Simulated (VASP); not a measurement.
# RbRuF3 (Pm-3m) in VASP: a series of runs

Runs on RbRuF3. Level: PBEsol. Tasks: single point, relaxation of cell and atoms.

Everything below comes from runs of VASP 6.6.1. Logs are shortened: lines on timing, memory, paths and dates and some standing lists are left out, and cuts for length are marked.

## Step 1: The cell of the first run

The structure is cubic, space group Pm-3m (No. 221). The conventional cell has a = 4.184 Å, b = 4.184 Å, c = 4.184 Å, α = 90.00°, β = 90.00°, γ = 90.00°. Ru (site symmetry m-3m) has 6 F at 2.09 Å within 2.8 Å. Rb (site symmetry m-3m) has 12 F at 2.96 Å and 8 Ru at 3.62 Å within 3.9 Å. F (site symmetry 4/mmm) has 2 Ru at 2.09 Å within 2.8 Å.

## Step 2: Single point, PBEsol

INCAR

```
PREC = Accurate
ENCUT = 520
EDIFF = 1E-6
ISMEAR = -1
SIGMA = 0.05
LREAL = F
LASPH = T
NELM = 60
ALGO = Normal
ISIF = 2
LWAVE = F
LCHARG = T
GGA = PS
LELF = T
LVHAR = T
NBANDS = 30
```

KPOINTS

```
Automatic mesh
0
Gamma
  6 6 6
```

POSCAR

```
RbRuF3
1.0
    4.1844335125      0.0000000000      0.0000000000
    0.0000000000      4.1844335125      0.0000000000
    0.0000000000      0.0000000000      4.1844335125
Ru Rb F
1 1 3
Direct
    0.5000000000      0.5000000000      0.5000000000
    0.0000000000      0.0000000000      0.0000000000
    0.5000000000      0.0000000000      0.5000000000
    0.0000000000      0.5000000000      0.5000000000
    0.5000000000      0.5000000000      0.0000000000
```

Potentials or basis: VASP PAW PBE potentials, release 64 (Ru_pv, Rb_sv, F).

Launch:

```
$ cat potpaw_PBE.64/Ru_pv/POTCAR potpaw_PBE.64/Rb_sv/POTCAR potpaw_PBE.64/F/POTCAR > POTCAR
$ mpirun -np 1 vasp_std > vasp.out
```

OUTCAR:

```text
PREC = Accurate
   ENCUT = 520
   EDIFF = 1E-6
   ISMEAR = -1
   LREAL = F
   LASPH = T
   NELM = 60
   ISIF = 2
   GGA = PS

 ion  position               nearest neighbor table
   1  0.500  0.500  0.500-   3 2.09   4 2.09   5 2.09   5 2.09   3 2.09   4 2.09   2 3.62   2 3.62
                             2 3.62   2 3.62   2 3.62   2 3.62   2 3.62   2 3.62
   2  0.000  0.000  0.000-   3 2.96   4 2.96   5 2.96   3 2.96   4 2.96   4 2.96   5 2.96   4 2.96
                             3 2.96   5 2.96   3 2.96   5 2.96   1 3.62   1 3.62   1 3.62   1 3.62
   3  0.500  0.000  0.500-   1 2.09   1 2.09   2 2.96   2 2.96   2 2.96   2 2.96
   4  0.000  0.500  0.500-   1 2.09   1 2.09   2 2.96   2 2.96   2 2.96   2 2.96
   5  0.500  0.500  0.000-   1 2.09   1 2.09   2 2.96   2 2.96   2 2.96   2 2.96

  LATTYP: Found a simple cubic cell.
 ALAT       =     4.1844335125

  Lattice vectors:

 A1 = (   4.1844335125,   0.0000000000,   0.0000000000)
 A2 = (   0.0000000000,   4.1844335125,   0.0000000000)
 A3 = (   0.0000000000,   0.0000000000,   4.1844335125)

Analysis of symmetry for initial positions (statically):
=====================================================================
 Subroutine PRICEL returns:
 Original cell was already a primitive cell.

 Routine SETGRP: Setting up the symmetry group for a
 simple cubic supercell.

 Subroutine GETGRP returns: Found 48 space group operations
 (whereof 48 operations were pure point group operations)
 out of a pool of 48 trial point group operations.

The static configuration has the point symmetry O_h .

Analysis of symmetry for dynamics (positions and initial velocities):
=====================================================================
 Subroutine PRICEL returns:
 Original cell was already a primitive cell.

 Routine SETGRP: Setting up the symmetry group for a
 simple cubic supercell.

 Subroutine GETGRP returns: Found 48 space group operations
 (whereof 48 operations were pure point group operations)
 out of a pool of 48 trial point group operations.

The dynamic configuration has the point symmetry O_h .

 Subroutine INISYM returns: Found 48 space group operations
 (whereof 48 operations are pure point group operations),
 and found     1 'primitive' translations

----------------------------------------------------------------------------------------

                                     Primitive cell

  volume of cell :      73.2673

  direct lattice vectors                    reciprocal lattice vectors
     4.184433513  0.000000000  0.000000000     0.238980975  0.000000000  0.000000000
     0.000000000  4.184433513  0.000000000     0.000000000  0.238980975  0.000000000
     0.000000000  0.000000000  4.184433513     0.000000000  0.000000000  0.238980975

  length of vectors
     4.184433513  4.184433513  4.184433513     0.238980975  0.238980975  0.238980975

  position of ions in fractional coordinates (direct lattice)
     0.500000000  0.500000000  0.500000000
     0.000000000  0.000000000  0.000000000
     0.500000000  0.000000000  0.500000000
     0.000000000  0.500000000  0.500000000
     0.500000000  0.500000000  0.000000000

  ion indices of the primitive-cell ions
   primitive index   ion index
                 1           1
                 2           2
                 3           3
                 4           4
                 5           5

----------------------------------------------------------------------------------------

 KPOINTS: Automatic mesh

Automatic generation of k-mesh.
 Grid dimensions read from file:
 generate k-points for:    6    6    6

 Generating k-lattice:

  Cartesian coordinates                     Fractional coordinates (reciprocal lattice)
     0.039830162  0.000000000  0.000000000     0.166666667  0.000000000  0.000000000
     0.000000000  0.039830162  0.000000000     0.000000000  0.166666667  0.000000000
     0.000000000  0.000000000  0.039830162     0.000000000  0.000000000  0.166666667

  Length of vectors
     0.039830162  0.039830162  0.039830162

  Shift w.r.t. Gamma in fractional coordinates (k-lattice)
     0.000000000  0.000000000  0.000000000

 Subroutine IBZKPT returns following result:
 ===========================================

 Found     20 irreducible k-points:

 Following reciprocal coordinates:
            Coordinates               Weight
  0.000000  0.000000  0.000000      1.000000
  0.166667  0.000000  0.000000      6.000000
  0.333333  0.000000  0.000000      6.000000
  0.500000  0.000000  0.000000      3.000000
  0.166667  0.166667  0.000000     12.000000
  0.333333  0.166667  0.000000     24.000000
[... 12 lines left out ...]
  0.500000  0.500000  0.333333      6.000000
  0.500000  0.500000  0.500000      1.000000
   k-points           NKPTS =     20   k-points in BZ     NKDIM =     20   number of bands    NBANDS=     30
   number of dos      NEDOS =    301   number of ions     NIONS =      5
   total plane-waves  NPLWV =  32768
   dimension x,y,z NGX =    32 NGY =   32 NGZ =   32
   dimension x,y,z NGXF=    64 NGYF=   64 NGZF=   64
   ions per type =               1   1   3
   NGX,Y,Z   is equivalent  to a cutoff of  12.71, 12.71, 12.71 a.u.
   NGXF,Y,Z  is equivalent  to a cutoff of  25.43, 25.43, 25.43 a.u.
 SYSTEM =  unknown system
   PREC   = accura    normal or accurate (medium, high low for compatibility)
   ISTART =      0    job   : 0-new  1-cont  2-samecut
   ICHARG =      2    charge: 1-file 2-atom 10-const
   ISPIN  =      1    spin polarized calculation?
   LNONCOLLINEAR =      F non collinear calculations
   LSORBIT =      F    spin-orbit coupling
   LASPH  =      T    aspherical Exc in radial PAW
   ENCUT  =  520.0 eV  38.22 Ry    6.18 a.u.   7.78  7.78  7.78*2*pi/ulx,y,z
   NELM   =     60;   NELMIN=  2; NELMDL= -5     # of ELM steps
   EDIFF  = 0.1E-05   stopping-criterion for ELM
   LREAL  =      F    real-space projection
[... 7 lines left out ...]
   TEBEG  =    0.0;   TEEND  =   0.0 temperature during run
   PSTRESS=    0.0 pullay stress
   NELECT =      44.0000    total number of electrons
   NUPDOWN=      -1.0000    fix difference up-down
   EMIN   =  10.00;   EMAX   =-10.00  energy-range for DOS
   EFERMI =   0.00;   METHOD = LEGACY
   ISMEAR =    -1;   SIGMA  =   0.05  broadening in eV -4-tet -1-fermi 0-gaus
   EFERMI_NEDOS =   21; number of points for ismear=-14 and -15
   IALGO  =     38    algorithm
   IMIX   =      4    mixing-type and parameters
     AMIX     =   0.40;   BMIX     =  1.00
     AMIX_MAG =   1.60;   BMIX_MAG =  1.00
  volume/ion in A,a.u.               =      14.65        98.89
  Fermi-wavevector in a.u.,A,eV,Ry     =   1.381197  2.610084 25.955915  1.907706
  Thomas-Fermi vector in A             =   2.506004
   LORBIT       =      0    0 simple, 1 ext, 2 COOP (PROOUT), +10 PAW based schemes
   GGA     = PS    functional components
   LHFCALC =     F    Hartree Fock is set to
   AEXX    =    0.0000 exact exchange contribution
   IVDW    =     0    specifies the selected vdW correction
   LEPSILON=     F    determine dielectric tensor
   LRPA    =     F    only Hartree local field effects (RPA)
 non-spin polarized calculation
  energy-cutoff  :      520.00
  volume of cell :       73.27
 maximum number of plane-waves:      2008
 NGX is ok and might be reduce to    32
   NGX = 15   NGY = 15   NGZ = 15

 number of electron      43.9999979 magnetization

 Free energy of the ion-electron system (eV)
  ---------------------------------------------------
  ext. energy  EPLUGINS =         0.00000000
  ---------------------------------------------------
  free energy    TOTEN  =       -25.27365776 eV

  energy without entropy =      -25.23683287  energy(sigma->0) =      -25.25524532

 E-fermi :   4.0916     XC(G=0): -10.3987

 val. band max:        4.0568055905   @ k =   0.1667   0.1667   0.0000
 cond. band min:       4.1396218154   @ k =   0.3333   0.1667   0.0000
 fundamental gap:      0.0828162249
 Fermi energy:         4.0915926150

 k-point     1 :       0.0000    0.0000    0.0000
  band No.  band energies     occupation
      1     -38.5248      2.00000
      2     -38.5247      2.00000
      3     -38.5247      2.00000
      4     -22.8456      2.00000
      5     -20.7403      2.00000
      6     -20.5177      2.00000
[... 22 lines left out ...]
     29      12.3738      0.00000
     30      12.3738      0.00000

 k-point     2 :       0.1667    0.0000    0.0000
  band No.  band energies     occupation
      1     -38.5296      2.00000
      2     -38.5247      2.00000
      3     -38.5247      2.00000
      4     -22.8256      2.00000
      5     -20.7322      2.00000
      6     -20.5172      2.00000
[... 22 lines left out ...]
     29      12.1708      0.00000
     30      12.3058      0.00000

 k-point     3 :       0.3333    0.0000    0.0000
  band No.  band energies     occupation
      1     -38.5392      2.00000
      2     -38.5244      2.00000
      3     -38.5244      2.00000
      4     -22.7845      2.00000
      5     -20.7452      2.00000
      6     -20.5147      2.00000
[... 22 lines left out ...]
     29      11.8311      0.00000
     30      12.1705      0.00000

 k-point     4 :       0.5000    0.0000    0.0000
  band No.  band energies     occupation
      1     -38.5440      2.00000
      2     -38.5243      2.00000
      3     -38.5243      2.00000
      4     -22.7634      2.00000
      5     -20.7605      2.00000
      6     -20.5133      2.00000
[... 22 lines left out ...]
     29      11.6778      0.00000
     30      12.1031      0.00000

 k-point     5 :       0.1667    0.1667    0.0000
  band No.  band energies     occupation
      1     -38.5295      2.00000
      2     -38.5295      2.00000
      3     -38.5245      2.00000
      4     -22.8079      2.00000
      5     -20.7140      2.00000
      6     -20.5005      2.00000
[... 22 lines left out ...]
     29      11.9617      0.00000
     30      12.4313      0.00000
[... 394 lines left out ...]
     29      12.0732      0.00000
     30      12.1925      0.00000

 k-point    18 :       0.5000    0.3333    0.3333
  band No.  band energies     occupation
      1     -38.5433      2.00000
      2     -38.5384      2.00000
      3     -38.5384      2.00000
      4     -22.7137      2.00000
      5     -20.4845      2.00000
      6     -20.4202      2.00000
[... 22 lines left out ...]
     29      12.2601      0.00000
     30      13.5343      0.00000

 k-point    19 :       0.5000    0.5000    0.3333
  band No.  band energies     occupation
      1     -38.5432      2.00000
      2     -38.5432      2.00000
      3     -38.5383      2.00000
      4     -22.7073      2.00000
      5     -20.4497      2.00000
      6     -20.3911      2.00000
[... 22 lines left out ...]
     29      13.3039      0.00000
     30      13.3733      0.00000

 k-point    20 :       0.5000    0.5000    0.5000
  band No.  band energies     occupation
      1     -38.5430      2.00000
      2     -38.5430      2.00000
      3     -38.5430      2.00000
      4     -22.7024      2.00000
      5     -20.3879      2.00000
      6     -20.3879      2.00000
[... 22 lines left out ...]
     29      13.1203      0.00000
     30      13.9542      0.00000

------------------------ aborting loop because EDIFF is reached ----------------------------------------

  FORCE on cell =-STRESS in cart. coord.  units (eV):
  Direction    XX          YY          ZZ          XY          YZ          ZX
  --------------------------------------------------------------------------------------
  -------------------------------------------------------------------------------------
  Total        0.0340883      0.0340883      0.0340883      0.0000000     -0.0000000     -0.0000000
  in kB        0.7454289      0.7454289      0.7454289      0.0000000     -0.0000000     -0.0000000
  external PRESSURE =       0.7454289 kB  Pullay stress =       0.0000000 kB

 VOLUME and BASIS-vectors are now :
 -----------------------------------------------------------------------------
  energy-cutoff  :      520.00
  volume of cell :       73.27
      direct lattice vectors                 reciprocal lattice vectors
     4.184433513  0.000000000  0.000000000     0.238980975  0.000000000  0.000000000
     0.000000000  4.184433513  0.000000000     0.000000000  0.238980975  0.000000000
     0.000000000  0.000000000  4.184433513     0.000000000  0.000000000  0.238980975

 POSITION                                       TOTAL-FORCE (eV/Angst)
 -----------------------------------------------------------------------------------
      2.09222      2.09222      2.09222         0.000000      0.000000      0.000000
      0.00000      0.00000      0.00000         0.000000      0.000000      0.000000
      2.09222      0.00000      2.09222         0.000000      0.000000      0.000000
      0.00000      2.09222      2.09222         0.000000      0.000000      0.000000
      2.09222      2.09222      0.00000         0.000000      0.000000      0.000000
 -----------------------------------------------------------------------------------
    total drift:                                0.000000     -0.000000     -0.000000

  FREE ENERGIE OF THE ION-ELECTRON SYSTEM (eV)
  ---------------------------------------------------
  free  energy   TOTEN  =       -25.2736577593 eV

  energy  without entropy=      -25.2368328742  energy(sigma->0) =      -25.25524532
```

Run time: 33 s. Hardware: 1 thread of Intel Xeon 8259CL, shared host; peak memory 0.2 GiB.

Results:

```yaml
Free_energy: -25.2737 eV
Pressure: 0.1 GPa
Band_gap_on_the_k_mesh: zero (bands 22 and 23 overlap by 0.40 eV)
```

Levels at points of the mesh, in eV from the Fermi level:
| k point | band 19 | band 20 | band 21 | band 22 | band 23 | band 24 | band 25 | band 26 |
| --- | --- | --- | --- | --- | --- | --- | --- | --- |
| (0.00, 0.00, 0.00) | -5.50 | -1.47 | -1.47 | -1.47 | -0.28 | -0.28 | 1.90 | 4.87 |
| (0.50, 0.00, 0.00) | -5.75 | -1.41 | -0.50 | -0.50 | -0.26 | 1.24 | 4.64 | 5.69 |
| (0.50, 0.50, 0.00) | -5.20 | -0.50 | -0.50 | 0.10 | 0.36 | 2.86 | 5.46 | 6.45 |
| (0.50, 0.50, 0.50) | -5.19 | 0.12 | 0.12 | 0.12 | 2.87 | 2.87 | 5.10 | 5.10 |

Caveat: the PAW data sets were made with another functional, which shifts forces and pressure a little.

## Step 3: Relaxation of cell and atoms, PBEsol

This run uses another cell than the first one, of 14.88 Å³/atom.

INCAR

```
ALGO = Normal ; EDIFF = 1E-7
EDIFFG = -0.015 ; ENCUT = 600
GGA = PS ; IBRION = 2
ISIF = 3 ; ISMEAR = -1
LASPH = True ; LCHARG = False
LREAL = False ; LWAVE = False
NELM = 80 ; NSW = 90
PREC = Accurate ; SIGMA = 0.05
```

KPOINTS

```
k-points
0
Gamma
  6 6 6
```

POSCAR, as its differences from that of step 2:

```diff
@@ -2,5 +2,5 @@
 1.0
-    4.1844335125      0.0000000000      0.0000000000
-    0.0000000000      4.1844335125      0.0000000000
-    0.0000000000      0.0000000000      4.1844335125
+    4.2060000000      0.0000000000      0.0000000000
+    0.0000000000      4.2060000000      0.0000000000
+    0.0000000000      0.0000000000      4.2060000000
 Ru Rb F
```

Potentials or basis: VASP PAW PBE potentials, release 64 (Ru_pv, Rb_sv, F).

Launch:

```
$ cat potpaw_PBE.64/Ru_pv/POTCAR potpaw_PBE.64/Rb_sv/POTCAR potpaw_PBE.64/F/POTCAR > POTCAR
$ mpirun -np 1 vasp_std > vasp.out
```

It took 2.1 min on 1 thread of Intel Xeon 8259CL, shared host; peak memory 0.24 GiB.

Results (log left out):

```yaml
Free_energy: -25.2827 eV
Relaxed_volume: 14.65 Å³/atom
Relaxed_cell: a = 4.184 Å, b = 4.184 Å, c = 4.184 Å, α = 90.00°, β = 90.00°, γ = 90.00°
Space_group_after_relaxing_to_0.1_Å: Pm-3m (No. 221)
Energy_gained_by_relaxing: 1.0 meV/atom
Ionic_steps: 3
Pressure_after_relaxing: 0.0 GPa
Band_gap_on_the_k_mesh: zero (bands 22 and 23 overlap by 0.40 eV)
```

The path:
```
step  energy change (eV)  largest force (eV/Å)  pressure (GPa)  volume (Å³)
   1              0.0000                0.0000           -1.33        74.41
   2             -0.0047                0.0000            0.20        73.08
   3             -0.0049                0.0000            0.00        73.25
```

Final structure:
```
Ru Rb F
1.0
     4.18414    0.00000    0.00000
     0.00000    4.18414    0.00000
     0.00000    0.00000    4.18414
Ru Rb F
1 1 3
Direct
  0.50000 0.50000 0.50000
  0.00000 0.00000 0.00000
  0.50000 0.00000 0.50000
  0.00000 0.50000 0.50000
  0.50000 0.50000 0.00000
```

Levels at points of the mesh, in eV from the Fermi level:
```csv
k point,band 18,band 19,band 20,band 21,band 22,band 23,band 24,band 25,band 26
"(0.00, 0.00, 0.00)",-5.50,-5.50,-1.47,-1.47,-1.47,-0.28,-0.28,1.90,4.87
"(0.50, 0.00, 0.00)",-5.75,-5.75,-1.41,-0.50,-0.50,-0.26,1.24,4.64,5.69
"(0.50, 0.50, 0.00)",-5.71,-5.21,-0.50,-0.50,0.10,0.36,2.86,5.46,6.45
"(0.50, 0.50, 0.50)",-5.19,-5.19,0.12,0.12,0.12,2.87,2.87,5.10,5.10
```

Caveat: the PAW data sets were made with another functional, which shifts forces and pressure a little.

The gap in the log of VASP goes by the Fermi energy; the results here count the filled bands.